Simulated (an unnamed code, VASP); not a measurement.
# C in two plane-wave programs, part 2 of 3

One calculation is typed for both programs; each brings its own data sets. How far apart do they land? The cell is taken from a series of runs on this material, whose earlier steps may have relaxed, scaled, displaced or heated it; both programs get it as it stands.

VASP 6.6.1 and the unnamed code.

So far: Set-up; the unnamed code: zone-centre phonons, PBEsol, pair 1.

## Step 3: VASP: zone-centre phonons, PBEsol, pair 1

Level of this step: PBEsol; plane waves and PAW (C) (VASP).

The same cell, functional, mesh and smearing now go to VASP, with its own data sets.

Lines of VASP's logs that name or quote its potential files are left out.

INCAR

```
SYSTEM = C
PREC = Accurate
ENCUT = 600
EDIFF = 1E-08
NELM = 120
ISMEAR = 1
SIGMA = 0.2
LREAL = .FALSE.
ALGO = Normal
GGA = PS
NBANDS = 10
LORBIT = 11
LWAVE = .FALSE.
LCHARG = .FALSE.
ISIF = 2
IBRION = 8
LASPH = .TRUE.
GGA_COMPAT = .FALSE.
EFERMI = MIDGAP
NELMDL = -8
KPAR = 2
```

POSCAR

```
C
1.0
    2.5078219422      0.0000000000      0.0000000000
   -1.2539109711      2.1292524609      0.0000000000
    0.0000000000      0.0000000000     23.8000000000
C
2
Direct
    0.3329101504      0.6658203008      0.4201680672
    0.6670898496      0.3341796992      0.4201680672
```

KPOINTS

```
Automatic mesh
0
Gamma
24 24 1
0 0 0
```

PAW data sets: C (PBE family, release 64).

Run with:

```sh
> mpirun -np 2 vasp_std
```

Numbers of over 12 decimals in the logs are rounded to 6 here.

What it wrote:

```text
[banner, memory and clock lines left out]
running    2 mpi-ranks, on    1 nodes
 distrk:  each k-point on    1 cores,    2 groups
 distr:  one band on    1 cores,    1 groups

 POSCAR found type information on POSCAR C
 POSCAR found :  1 types and       2 ions
|                                                                             |
|               ----> ADVICE to this user running VASP <----                  |
|                                                                             |
|     You enforced a specific xc type in the INCAR file but a different       |
|     [... a line on the potential file left out ...]
|     I HOPE YOU KNOW WHAT YOU ARE DOING!                                     |
|                                                                             |

 LDA part: xc-table for (Slater+PW92), standard interpolation
 POSCAR, INCAR and KPOINTS ok, starting setup
 FFT: planning ... GRIDC
 FFT: planning ... GRID_SOFT
 FFT: planning ... GRID
 WAVECAR not read
 entering main loop
       N       E                     dE             d eps       ncg     rms          rms(c)
DAV:   1     0.647391797427E+02    0.64739E+02   -0.33687E+03  3148   0.636E+02
DAV:   2    -0.140557704273E+02   -0.78795E+02   -0.64275E+02  4384   0.118E+02
DAV:   3    -0.203685660898E+02   -0.63128E+01   -0.62672E+01  4506   0.487E+01
DAV:   4    -0.204429282795E+02   -0.74362E-01   -0.74309E-01  4980   0.565E+00
DAV:   5    -0.204434339474E+02   -0.50567E-03   -0.50460E-03  4600   0.314E-01
DAV:   6    -0.204434381883E+02   -0.42409E-05   -0.42409E-05  4876   0.244E-02
DAV:   7    -0.204434382121E+02   -0.23865E-07   -0.23192E-07  4790   0.175E-03
DAV:   8    -0.204434382116E+02    0.51654E-09   -0.20600E-09  4994   0.128E-04    0.616E+00
DAV:   9    -0.195964503577E+02    0.84699E+00   -0.77345E-01  3664   0.518E+00    0.358E+00
DAV:  10    -0.192726558513E+02    0.32379E+00   -0.10478E+00  4134   0.596E+00    0.839E-01
DAV:  11    -0.192688724561E+02    0.37834E-02   -0.23614E-02  4036   0.101E+00    0.106E-01
DAV:  12    -0.192680955149E+02    0.77694E-03   -0.70486E-04  4572   0.161E-01    0.770E-02
DAV:  13    -0.192663204779E+02    0.17750E-02   -0.35453E-03  3988   0.244E-01    0.639E-02
DAV:  14    -0.192666249882E+02   -0.30451E-03   -0.94577E-05  4268   0.555E-02    0.327E-02
[...]
DAV:  18    -0.192680886856E+02   -0.14919E-03   -0.11904E-05  3780   0.120E-02    0.105E-03
DAV:  19    -0.192681085240E+02   -0.19838E-04   -0.37888E-07  4018   0.250E-03    0.101E-03
DAV:  20    -0.192681223471E+02   -0.13823E-04   -0.22243E-07  3606   0.218E-03    0.648E-04
DAV:  21    -0.192681235524E+02   -0.12053E-05   -0.74842E-09  4280   0.484E-04    0.141E-04
DAV:  22    -0.192681251223E+02   -0.15699E-05   -0.17785E-08  3374   0.514E-04    0.153E-04
DAV:  23    -0.192681252572E+02   -0.13493E-06   -0.74673E-10  4070   0.136E-04    0.328E-05
DAV:  24    -0.192681253083E+02   -0.51095E-07   -0.46753E-10  3486   0.912E-05    0.976E-06
DAV:  25    -0.192681253132E+02   -0.48565E-08   -0.17422E-11  4020   0.244E-05
   1 F= -.19268125E+02 E0= -.19268081E+02  d E =-.132581E-03
 Linear response reoptimize wavefunctions to high precision
DAV:   1    -0.192681253153E+02   -0.21167E-08   -0.14766E-12  3356   0.209E-05
DAV:   2    -0.192681253153E+02   -0.29559E-11    0.38099E-12  4924   0.706E-07
 Linear response DOF=           3
 Linear response progress:
  Degree of freedom:   1/  3
       N       E                     dE             d eps       ncg     rms          rms(c)
RMM:   1    -0.125521054189E+00   -0.12552E+00    0.13135E-02 12532   0.222E+00
RMM:   2    -0.117032604298E+00    0.84884E-02   -0.36960E-03 11034   0.469E-01    0.225E-01
RMM:   3    -0.117064883377E+00   -0.32279E-04   -0.65333E-04  8671   0.186E-01    0.123E-01
RMM:   4    -0.118001958456E+00   -0.93708E-03   -0.74386E-04  8682   0.182E-01    0.132E-02
RMM:   5    -0.117909037951E+00    0.92921E-04   -0.18862E-05  9428   0.298E-02    0.242E-03
RMM:   6    -0.117908923357E+00    0.11459E-06   -0.18052E-06  9926   0.494E-03    0.707E-04
RMM:   7    -0.117901130773E+00    0.77926E-05   -0.54236E-08 10750   0.161E-03    0.236E-04
RMM:   8    -0.117902770240E+00   -0.16395E-05    0.77621E-08 10880   0.582E-04    0.426E-05
RMM:   9    -0.117902411720E+00    0.35852E-06   -0.31707E-08 12088   0.213E-04    0.966E-06
RMM:  10    -0.117902505946E+00   -0.94226E-07   -0.65966E-09 12290   0.957E-05    0.507E-06
RMM:  11    -0.117902471900E+00    0.34046E-07    0.23492E-08 12709   0.696E-05    0.120E-06
RMM:  12    -0.117902468233E+00    0.36673E-08   -0.11301E-08 12338   0.595E-05    0.410E-07
 first order change of Fermi-energy  -0.12917E-04
 force on displaced ion       1 direction 1 : -48.919  -0.008   0.000
 Linear response progress:
  Degree of freedom:   2/  3
       N       E                     dE             d eps       ncg     rms          rms(c)
RMM:   1    -0.124802967762E+00   -0.12480E+00    0.25685E-02  6743   0.223E+00
RMM:   2    -0.117039939851E+00    0.77630E-02   -0.49546E-03  6047   0.488E-01    0.227E-01
RMM:   3    -0.117098960180E+00   -0.59020E-04   -0.74574E-04  4672   0.188E-01    0.124E-01
RMM:   4    -0.118070789689E+00   -0.97183E-03   -0.74174E-04  4954   0.182E-01    0.134E-02
RMM:   5    -0.117987813755E+00    0.82976E-04   -0.19889E-05  6050   0.311E-02    0.302E-03
RMM:   6    -0.117986808606E+00    0.10051E-05   -0.72585E-07  6129   0.590E-03    0.968E-04
RMM:   7    -0.117978384355E+00    0.84243E-05   -0.58033E-08  5528   0.185E-03    0.438E-04
RMM:   8    -0.117977854579E+00    0.52978E-06   -0.80806E-08  6041   0.644E-04    0.665E-05
RMM:   9    -0.117977113538E+00    0.74104E-06   -0.12995E-08  6324   0.245E-04    0.276E-05
RMM:  10    -0.117977325767E+00   -0.21223E-06   -0.22074E-08  6840   0.150E-04    0.156E-05
RMM:  11    -0.117977080884E+00    0.24488E-06    0.89886E-09  7059   0.147E-04    0.193E-05
RMM:  12    -0.117977241377E+00   -0.16049E-06   -0.16562E-08  7114   0.118E-04    0.600E-06
RMM:  13    -0.117977243305E+00   -0.19287E-08    0.41152E-08  7166   0.810E-05    0.389E-06
 first order change of Fermi-energy   0.87786E-01
 force on displaced ion       1 direction 2 :  -0.000 -51.563   0.000
 Linear response progress:
  Degree of freedom:   3/  3
       N       E                     dE             d eps       ncg     rms          rms(c)
RMM:   1    -0.147798392446E+00   -0.14780E+00    0.57222E-02  5599   0.203E+00
RMM:   2    -0.148220830305E+00   -0.42244E-03   -0.21814E-03  5508   0.309E-01    0.178E-01
RMM:   3    -0.148051046217E+00    0.16978E-03   -0.61076E-04  6006   0.155E-01    0.929E-02
RMM:   4    -0.148268811057E+00   -0.21776E-03   -0.30789E-04  5865   0.109E-01    0.166E-02
RMM:   5    -0.148110915138E+00    0.15790E-03   -0.28586E-05  5776   0.299E-02    0.251E-03
RMM:   6    -0.148108911449E+00    0.20037E-05   -0.60266E-07  5959   0.511E-03    0.104E-03
RMM:   7    -0.148100634737E+00    0.82767E-05   -0.12271E-07  6298   0.203E-03    0.294E-04
RMM:   8    -0.148110031750E+00   -0.93970E-05   -0.79876E-08  6318   0.120E-03    0.207E-04
RMM:   9    -0.148108649229E+00    0.13825E-05   -0.18210E-08  6327   0.490E-04    0.103E-04
RMM:  10    -0.148109175987E+00   -0.52676E-06   -0.45474E-08  6954   0.621E-04    0.354E-05
RMM:  11    -0.148109245977E+00   -0.69990E-07   -0.69714E-09  7185   0.239E-04    0.255E-05
RMM:  12    -0.148109232489E+00    0.13488E-07   -0.28455E-09  7146   0.223E-04    0.948E-06
RMM:  13    -0.148109231803E+00    0.68642E-09    0.73032E-09  7191   0.136E-04    0.475E-06
 first order change of Fermi-energy   0.35422E-04
 force on displaced ion       1 direction 3 :  -0.000  -0.000 -16.962
 Linear response finished
```

Parts of OUTCAR (step 3):

```text
ion  position               nearest neighbor table
   1  0.333  0.666  0.420-   2 1.42   2 1.44   2 1.44
   2  0.667  0.334  0.420-   1 1.42   1 1.44   1 1.44

  LATTYP: Found a base centered orthorhombic cell.
 ALAT       =     2.5078219422
 B/A-ratio  =     1.6980890270
 C/A-ratio  =     9.4903069470

 Subroutine GETGRP returns: Found  8 space group operations
 (whereof  4 operations were pure point group operations)

The static configuration has the point symmetry C_2v.
 The point group associated with its full space group is D_2h.

 Found    157 irreducible k-points:

   k-points           NKPTS =    157   k-points in BZ     NKDIM =    157   number of bands    NBANDS=     10

   dimension x,y,z NGX =    20 NGY =   20 NGZ =  192
   dimension x,y,z NGXF=    40 NGYF=   40 NGZF=  384

   ENCUT  =  600.0 eV  44.10 Ry    6.64 a.u.   5.01  4.94 47.53*2*pi/ulx,y,z

   NELECT =       8.0000    total number of electrons

 k-points in reciprocal lattice and weights: Automatic mesh
   0.00000000  0.00000000  0.00000000       0.002
   0.04166667 -0.00000000  0.00000000       0.007
   0.08333333 -0.00000000  0.00000000       0.007
   0.12500000 -0.00000000  0.00000000       0.007
   0.16666667 -0.00000000  0.00000000       0.007
   0.20833333 -0.00000000  0.00000000       0.007
   0.25000000 -0.00000000  0.00000000       0.007
   0.29166667  0.00000000  0.00000000       0.007
   0.33333333 -0.00000000  0.00000000       0.007
[...]
0.08333333  0.45833333  0.00000000       0.003
   0.00000000  0.50000000  0.00000000       0.002

 average (electrostatic) potential at core
       1 -58.6611       2 -58.6611

  Total       -2.1723760     -0.3603399     -0.0349849      0.0000000      0.0000000      0.0000000
  in kB      -27.3870191     -4.5427838     -0.4410521      0.0000000      0.0000000      0.0000000
  external PRESSURE =     -10.7902850 kB  Pullay stress =       0.0000000 kB

  energy-cutoff  :      600.00
  volume of cell :      127.09
      direct lattice vectors                 reciprocal lattice vectors
     2.507821942  0.000000000  0.000000000     0.398752393  0.234824197  0.000000000
    -1.253910971  2.129252461  0.000000000     0.000000000  0.469648395  0.000000000
     0.000000000  0.000000000 23.800000000     0.000000000  0.000000000  0.042016807

 POSITION                                       TOTAL-FORCE (eV/Angst)
 -----------------------------------------------------------------------------------
     -0.00000      1.41770     10.00000         0.000000     -0.004922      0.000000
      1.25391      0.71155     10.00000         0.000000      0.004922      0.000000
 -----------------------------------------------------------------------------------
    total drift:                                0.000000     -0.000000      0.000001

 Eigenvectors and eigenvalues of the dynamical matrix
 ----------------------------------------------------

   1 f  =   45.808266 THz   287.821823 2PiTHz 1527.999277 cm-1   189.447680 meV
             X         Y         Z           dx          dy          dz
     -0.000000  1.417700 10.000000     0.000000    0.707107    0.000000
      1.253911  0.711553 10.000000     0.000000   -0.707107    0.000000

   2 f  =   44.618477 THz   280.346159 2PiTHz 1488.312192 cm-1   184.527111 meV
             X         Y         Z           dx          dy          dz
     -0.000000  1.417700 10.000000     0.707107   -0.000000    0.000000
      1.253911  0.711553 10.000000    -0.707107   -0.000000    0.000000

   3 f  =   26.273174 THz   165.079218 2PiTHz  876.378738 cm-1   108.657066 meV
             X         Y         Z           dx          dy          dz
     -0.000000  1.417700 10.000000     0.000000    0.000000   -0.707107
      1.253911  0.711553 10.000000     0.000000    0.000000    0.707107

   4 f  =    0.000001 THz     0.000004 2PiTHz    0.000023 cm-1     0.000003 meV
             X         Y         Z           dx          dy          dz
     -0.000000  1.417700 10.000000     0.270598   -0.653281    0.000000
      1.253911  0.711553 10.000000     0.270598   -0.653281    0.000000

   5 f  =    0.000000 THz     0.000003 2PiTHz    0.000014 cm-1     0.000002 meV
             X         Y         Z           dx          dy          dz
     -0.000000  1.417700 10.000000    -0.653281   -0.270598    0.000000
      1.253911  0.711553 10.000000    -0.653281   -0.270598    0.000000

   6 f  =    0.000000 THz     0.000000 2PiTHz    0.000000 cm-1     0.000000 meV
             X         Y         Z           dx          dy          dz
     -0.000000  1.417700 10.000000     0.000000    0.000000    0.707107
      1.253911  0.711553 10.000000     0.000000    0.000000    0.707107

 ELASTIC MODULI CONTR FROM IONIC RELAXATION (kBar)
 Direction    XX          YY          ZZ          XY          YZ          ZX
 --------------------------------------------------------------------------------
 XX         -17.0647     24.5564      0.0071     -0.0000      0.0000      0.0000
 YY          24.5564    -35.3371     -0.0103      0.0000     -0.0000      0.0000
 ZZ           0.0071     -0.0103     -0.0000      0.0000     -0.0000      0.0000
 XY          -0.0000      0.0000      0.0000    -16.8229     -0.0000      0.0000
 YZ           0.0000     -0.0000     -0.0000     -0.0000     -0.0001      0.0000
 ZX           0.0000      0.0000      0.0000      0.0000      0.0000      0.0000
 --------------------------------------------------------------------------------
```

## Step 4: Differences

Known differences besides the potentials themselves: the unnamed code cuts the interaction across the vacuum, VASP repeats the sheet without a dipole correction; the cutoff is 420 eV in the unnamed code and 600 eV in VASP; the unnamed code makes its cores anew for this functional, VASP keeps those of its PBE data sets. Total energies have different zeros and are not compared.

Both answers:

```
             quantity  unnamed   VASP  difference
optical mode 1 (cm⁻¹)   878.7   876.4     +0.26 %
optical mode 2 (cm⁻¹)  1484.5  1488.3     -0.26 %
optical mode 3 (cm⁻¹)  1525.1  1528.0     -0.19 %
```

Modes are paired by rising frequency, not by their patterns, so a pair may set unlike modes beside each other; they are those without the splitting of longitudinal modes. Where the cell holds vacuum, a pressure given here is an average over it and none of the material.

## Step 5: unnamed code: zone-centre phonons, PBEsol, pair 2

Second derivatives magnify differences that forces hide, and they need a tight electronic threshold.

The cell is taken from a series of runs on this material, whose earlier steps may have relaxed, scaled, displaced or heated it; both programs get it as it stands.

input.yaml

```yaml
crystal:
  lattice:
    - [2.458648963, 0.0, 0.0]
    - [-1.2293244815, 2.1718375101, 0.0]
    - [0.0, 0.0, 23.8]
  atoms:
    - { symbol: C, position: [0.3337154515, 0.6674309031, 0.4201680672] }
    - { symbol: C, position: [0.6662845485, 0.3325690969, 0.4201680672] }
  periodic: [true, true, false]
kpoints:
  mp_grid: { grid: [24, 24, 1] }
hamiltonian:
  xc: pbesol
  pseudopotentials: { kind: paw, paw: { folder: soft_1 }, xc_functional: pbe }
scf:
  occupations: { method: methfessel_paxton, width: 0.2 }
output:
  eigenvalues: true
phonons:
  method: dfpt
```

Run with:

```sh
> dft run input.yaml --threads 4 --pin off --max-ram 16384MiB --backend cpu --events-out ev --progress --plain --runs-dir out
```

What it wrote:

```text
[...]
Crystal: 2 atoms, lattice volume = 127.087 Å³
Basis set: ecut = 420 eV, 2421 PW (Γ), exchange–correlation on 36×36×320 points (8 copies of the dense FFT grid, shifted against one another)
Bands: 8, of which v1, the nominal top of the filled ones, is band 4 counted from 1 (3 counted from 0)
Symmetry: 8 space group operations
[...]
Entropy (-TS):   -0.000135 eV (-0.068 meV/atom)
Fermi energy:    -4.388728 eV
[...]
--- Band table (eV; the first three rows and the last of 157) ---
[...]
° read free of the cell's end (the report's vacuum.weakly_bound_levels)
[...]
ASR residual: 7.272e-5 → 0.000e0 eV/Å²; symmetrization residual: 4.044e-7 eV/Å²
[...]
ASR residual per site (eV/Å²): 7.27e-5 7.27e-5
  Γ frequencies (cm⁻¹): 0.00 0.00 0.00 878.67 1494.38 1515.50
[...]
[key lines of the parts left out:]
SCF converged after 9 iterations
Free energy (F): -493.355562 eV
```

It took 15 s on 4 threads of Arm Neoverse V1, shared host; peak memory 0.71 GiB.

## Step 6: VASP: zone-centre phonons, PBEsol, pair 2

The same cell, functional, mesh and smearing now go to VASP, with its own data sets.

INCAR is that of step 3.

POSCAR

```
C
1.0
    2.4586489630      0.0000000000      0.0000000000
   -1.2293244815      2.1718375101      0.0000000000
    0.0000000000      0.0000000000     23.8000000000
C
2
Direct
    0.3337154514      0.6674309030      0.4201680672
    0.6662845483      0.3325690968      0.4201680672
```

KPOINTS is that of step 3.

Run with:

```sh
> mpirun -np 2 vasp_std
```

What it wrote:

```text
[banner, memory and clock lines left out]
running    2 mpi-ranks, on    1 nodes
[...]
[... a notice as in an earlier step ...]

 LDA part: xc-table for (Slater+PW92), standard interpolation
 POSCAR, INCAR and KPOINTS ok, starting setup
[...]
entering main loop
       N       E                     dE             d eps       ncg     rms          rms(c)
DAV:   1     0.653150234956E+02    0.65315E+02   -0.33539E+03  3140   0.635E+02
DAV:   2    -0.140367359863E+02   -0.79352E+02   -0.65309E+02  4532   0.120E+02
DAV:   3    -0.203765737215E+02   -0.63398E+01   -0.63346E+01  4496   0.491E+01
DAV:   4    -0.204430835703E+02   -0.66510E-01   -0.66498E-01  4970   0.551E+00
[...]
DAV:  23    -0.192680589068E+02   -0.12919E-06   -0.67133E-10  4198   0.139E-04    0.438E-05
DAV:  24    -0.192680589737E+02   -0.66869E-07   -0.64878E-10  3566   0.105E-04    0.941E-06
DAV:  25    -0.192680589782E+02   -0.45221E-08   -0.16595E-11  4150   0.224E-05
   1 F= -.19268059E+02 E0= -.19268014E+02  d E =-.133948E-03
[...]
RMM:  12    -0.117487212042E+00   -0.16370E-06   -0.96919E-08  7117   0.127E-04    0.514E-06
RMM:  13    -0.117487164045E+00    0.47997E-07   -0.39494E-08  7158   0.942E-05    0.219E-06
RMM:  14    -0.117487170223E+00   -0.61775E-08   -0.99707E-08  7175   0.966E-05    0.219E-06
 first order change of Fermi-energy  -0.88153E-01
 force on displaced ion       1 direction 2 :  -0.000 -49.547   0.000
 Linear response progress:
  Degree of freedom:   3/  3
       N       E                     dE             d eps       ncg     rms          rms(c)
RMM:   1    -0.147800257802E+00   -0.14780E+00    0.57209E-02  5617   0.203E+00
RMM:   2    -0.148220547085E+00   -0.42029E-03   -0.21787E-03  5489   0.308E-01    0.178E-01
RMM:   3    -0.148050835054E+00    0.16971E-03   -0.60944E-04  5952   0.155E-01    0.929E-02
RMM:   4    -0.148268654075E+00   -0.21782E-03   -0.30894E-04  5938   0.109E-01    0.166E-02
[...]
RMM:  11    -0.148109017059E+00   -0.64209E-07    0.69809E-09  7202   0.267E-04    0.254E-05
RMM:  12    -0.148109006626E+00    0.10433E-07    0.81423E-09  7147   0.253E-04    0.946E-06
RMM:  13    -0.148109003384E+00    0.32421E-08    0.31721E-08  7199   0.167E-04    0.488E-06
 first order change of Fermi-energy   0.22731E-04
 force on displaced ion       1 direction 3 :   0.000   0.000 -16.963
 Linear response finished
```

OUTCAR, selected parts (step 6):

```text
  Total       -0.3502101     -2.1820121     -0.0349837      0.0000000      0.0000000      0.0000000
  in kB       -4.4150780    -27.5085012     -0.4410372      0.0000000      0.0000000      0.0000000
  external PRESSURE =     -10.7882055 kB  Pullay stress =       0.0000000 kB

 POSITION                                       TOTAL-FORCE (eV/Angst)
 -----------------------------------------------------------------------------------
     -0.00000      1.44955     10.00000         0.000000      0.005181      0.000000
      1.22932      0.72229     10.00000        -0.000000     -0.005181      0.000000
 -----------------------------------------------------------------------------------
    total drift:                                0.000000      0.000000      0.000002

[... 1 part as in an earlier step ...]

[... 1 further part left out ...]
```

## Step 7: Differences

Both answers:

```
             quantity  unnamed   VASP  difference
optical mode 1 (cm⁻¹)   878.7   876.4     +0.26 %
optical mode 2 (cm⁻¹)  1494.4  1497.8     -0.23 %
optical mode 3 (cm⁻¹)  1515.5  1518.7     -0.21 %
```

Modes are paired by rising frequency, not by their patterns, so a pair may set unlike modes beside each other; they are those without the splitting of longitudinal modes. Where the cell holds vacuum, a pressure given here is an average over it and none of the material.

(Part 2 of 3 ends here.)

[Lines on the potential files, build, host, timing and source positions are cut from VASP's logs without a mark.]

[Logs are printed without paths, hosts, clocks, repeated set-up lines and the standing remarks that a program may print on its own settings, such as how far it seeks lower states.]

[Hosts, paths, dates, database ids (printed as entryN), source tags and the programs' standing remarks are cut or masked in the printed files.]

[VASP runs that did not converge can be left out without a line of their own.]
